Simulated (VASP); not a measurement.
## A VASP 6.6.1 single-point calculation on LaP

INCAR

```
NSW = 0
ISIF = 2
LASPH = .TRUE.
ISMEAR = -5
NBANDS = 15
ENCUT = 520
LCHARG = .FALSE.
NELM = 86
IBRION = -1
GGA = PE
LREAL = .FALSE.
SIGMA = 0.02
LWAVE = .FALSE.
EDIFF = 1E-7
PREC = Accurate
```

KPOINTS

```
KPOINTS created by Atomic Simulation Environment
0
Gamma
1 1 2
0 0 0
```

POSCAR

```
La P
 1.0000000000000000
     0.0000000000000000    3.0374441023420737    3.0374441023420737
     3.0374441023420737    0.0000000000000000    3.0374441023420737
     3.0374441023420737    3.0374441023420737    0.0000000000000000
 La  P
   1   1
Cartesian
 -0.0000000000000000 -0.0000000000000000  0.0000000000000000
  3.0374441023420737  3.0374441023420737  3.0374441023420737
```

The recommended PBE PAW datasets give the neutral cell 16 valence electrons.

Command

```
mpirun -np 1 vasp_std
```

Standard output (part)

```
POSCAR found type information on POSCAR LaP
 POSCAR found :  2 types and       2 ions
 LDA part: xc-table for (Slater+PW92), standard interpolation
|     Your reciprocal lattice and k-lattice belong to different lattice       |
|     classes:                                                                |
|        The reciprocal lattice is body-centered cubic,                       |
|        whereas your k-lattice is rhombohedral (trigonal).                   |
|     Results are often still useful ...                                      |
|     EEEEEEE  RRRRRR   RRRRRR   OOOOOOO  RRRRRR      ###     ###     ###     |
|     E        R     R  R     R  O     O  R     R     ###     ###     ###     |
|     E        R     R  R     R  O     O  R     R     ###     ###     ###     |
|     EEEEE    RRRRRR   RRRRRR   O     O  RRRRRR       #       #       #      |
|     E        R    R   R    R   O     O  R    R      ###     ###     ###     |
|     EEEEEEE  R     R  R     R  OOOOOOO  R     R     ###     ###     ###     |
|     IBZKPT: tetrahedron method fails for NKPT<4. NKPT = 2                   |
|       ---->  I REFUSE TO CONTINUE WITH THIS SICK JOB ... BYE!!! <----       |
```

VASP stopped before the first electronic step.

Why shouldn't this run be trusted?

Tetrahedra on too few k points. VASP stopped before the first electronic step.

The VASP run behind this (2 atoms in its input) lasted 0.9 s of wall time on one MPI rank of Intel Xeon Platinum 8488C. The host was shared with other jobs.
